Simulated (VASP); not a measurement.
A run of VASP 6.6.1 is set up as follows.

INCAR

```
PREC = Accurate
ENCUT = 520
EDIFF = 1E-6
ISMEAR = 1
SIGMA = 0.1
LREAL = False
LASPH = True
NELM = 100
ALGO = Normal
ISIF = 2
LWAVE = False
LCHARG = False
GGA = PE
NBANDS = 24
```

The input KPOINTS:

```
regular mesh
0
Gamma
  5 3 3
```

File POSCAR:

```
ScPtS2
1.0
   -0.0077460000     -0.0883060000      3.2424790000
    4.1748880000     -3.1716840000      1.6982060000
    4.2793410000      3.2996700000     -1.7184250000
Sc Pt S
1 1 2
Direct
    0.5116169861      0.6758588767      0.7228694491
    1.0307006351      0.0175201525      1.0295636951
    0.8409216556      0.6936869934      0.2599218606
    0.0584435573      0.3252737571      0.7167678852
```

Potentials or basis: VASP PAW PBE potentials, release 64 (Sc_sv, Pt, S).

Run with:

```console
$ cat potpaw_PBE.64/Sc_sv/POTCAR potpaw_PBE.64/Pt/POTCAR potpaw_PBE.64/S/POTCAR > POTCAR
$ mpirun -np 1 vasp_std > vasp.out
```

Q: What does it give for the largest force?

A: 3.542 eV/Å.

Q: Predict the band gap on the k mesh.

A: None (metal or under the smearing width).

Q: What does it give for the pressure?

A: 1.3 GPa.

Forces on the atoms (eV/Å):
```
Sc   2.025 -1.492 -1.973
Pt  -0.632  0.474 -0.477
S    0.469 -1.105  0.311
S   -1.862  2.122  2.139
```

Caveat: the k mesh is coarse (spacing up to 0.44 Å⁻¹), so the values aren't converged. Spin-orbit coupling is left out, which matters for the levels of Pt.

Timing: the PBE single point behind this (4 atoms in its input) needed 34 s (wall time) on one MPI rank of Intel Xeon 6975P-C (Granite Rapids). The host was shared with other jobs.
